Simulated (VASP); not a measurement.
OSZICAR of a VASP run on TiSe2 (1T layered):

### OSZICAR
```
       N       E                     dE             d eps       ncg     rms          rms(c)
DAV:   1     0.173912103572E+03    0.17391E+03   -0.10107E+04  2688   0.121E+03
DAV:   2    -0.498081631612E+01   -0.17889E+03   -0.17673E+03  3056   0.327E+02
DAV:   3    -0.211711971748E+02   -0.16190E+02   -0.15881E+02  4160   0.937E+01
DAV:   4    -0.215631202368E+02   -0.39192E+00   -0.39178E+00  3352   0.148E+01
DAV:   5    -0.215807944606E+02   -0.17674E-01   -0.17673E-01  4176   0.250E+00    0.121E+01
DAV:   6    -0.202382565533E+02    0.13425E+01   -0.55311E+01  3808   0.494E+01    0.134E+01
DAV:   7    -0.185984429910E+02    0.16398E+01   -0.41702E+01  3832   0.394E+01    0.527E+00
DAV:   8    -0.181962859464E+02    0.40216E+00   -0.50961E+00  3400   0.158E+01    0.210E+00
DAV:   9    -0.181540875479E+02    0.42198E-01   -0.30770E-01  3360   0.404E+00    0.703E-01
DAV:  10    -0.181525578790E+02    0.15297E-02   -0.62865E-02  3664   0.173E+00    0.277E-01
DAV:  11    -0.181534249972E+02   -0.86712E-03   -0.30898E-02  3696   0.108E+00    0.262E-01
DAV:  12    -0.181521525935E+02    0.12724E-02   -0.72464E-03  3728   0.534E-01    0.479E-02
DAV:  13    -0.181521538552E+02   -0.12617E-05   -0.89315E-05  3048   0.721E-02    0.311E-02
DAV:  14    -0.181521366955E+02    0.17160E-04   -0.11996E-04  4160   0.595E-02    0.566E-03
DAV:  15    -0.181521376270E+02   -0.93156E-06   -0.27890E-06  2768   0.131E-02
   1 F= -.18152138E+02 E0= -.18152243E+02  d E =0.316622E-03
```

Task: Which electronic solver shows in the log?

Result: It is blocked Davidson (ALGO = Normal, or the opening steps of other solvers). The INCAR had ALGO = Normal.

Task: Can the final energy be trusted as converged?

Result: Self-consistency was reached. It stopped with EDIFF = 1E-6, NELM = 100 (PBE GGA, plane waves, VASP's PBE PAW potentials (set 64)).

The compound is TiSe2 in the 1T layered structure. The cell was not relaxed at this level. The run is one of a series of settings (KGAMMA = .TRUE., KSPACING = 0.2, KPOINTS file removed against the base run), some of them coarse on purpose.
